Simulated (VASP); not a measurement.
Input:

```xyz
3
Lattice="1.5050 -2.6067 0.0000 1.5050 2.6067 0.0000 0.0000 0.0000 3.2600" Properties=species:S:1:pos:R:3 pbc="T T T"
Al     0.0000     0.0000     0.0000
B      1.5050     0.8689     1.6300
B      1.5050    -0.8689     1.6300
```
Cell charge +0.1.

Level of theory: PBE GGA, VASP's PBE PAW potentials (set 64) (plane waves; VASP). Settings: NELECT = 8.9, 520 eV cut-off, 11×11×9 Γ-centred mesh, Gaussian smearing of 0.050 eV, potentials Al B.

The cell is charged, with a uniform compensating background.

Give the stress tensor in GPa (positive for a compressed cell).

```
-6.36   0.00   0.00
 0.00  -6.36   0.00
 0.00   0.00  -6.52
```
The pressure is its mean diagonal, -6.42 GPa.

The compound is AlB2 in the AlB2 type structure. The cell was not relaxed at this level. The run is one of a series of settings (ISMEAR = 0, NELECT = 8.9, SIGMA = 0.05 against the base run), some of them coarse on purpose. The electron count is odd and the run is not spin-polarised, which forces a metal.
